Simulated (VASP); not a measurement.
The cell holds one Hf (hcp) (1 0 -1 0) slab, with vacuum along c, ions free to move until forces fall under 0.03 eV/Å, no reconstruction beyond this cell, dipole correction on.

Here is the system:

```
Hf
1.0
    4.99221     0.00000     0.00000
    0.00000     3.15753     0.00000
    0.00000     0.00000    25.78536
Hf
8
Direct
  0.25000   0.50000   0.36046
  0.75000   0.00000   0.32803
  0.25000   0.00000   0.46499
  0.75000   0.50000   0.42920
  0.25000   0.50000   0.57080
  0.75000   0.00000   0.53501
  0.25000   0.00000   0.67197
  0.75000   0.50000   0.63954
```

All values below come from PBEsol GGA, VASP's PBE PAW potentials (set 64) (plane waves; VASP). Run with 400 eV cut-off, 6×9×1 Γ-centred mesh, first-order Methfessel-Paxton smearing of 0.10 eV, potentials Hf_pv.

Unless said otherwise, spin-orbit coupling is left out, though it shifts the bands of the heavy elements here.

```yaml
surface_energy: 2.05 J/m²
work_function: 3.97 eV
band gap (on the k-mesh): none (metal, semimetal or under 0.01 eV)
```

The cell is a thin slab with vacuum, built from Hf (hcp): (100) face.
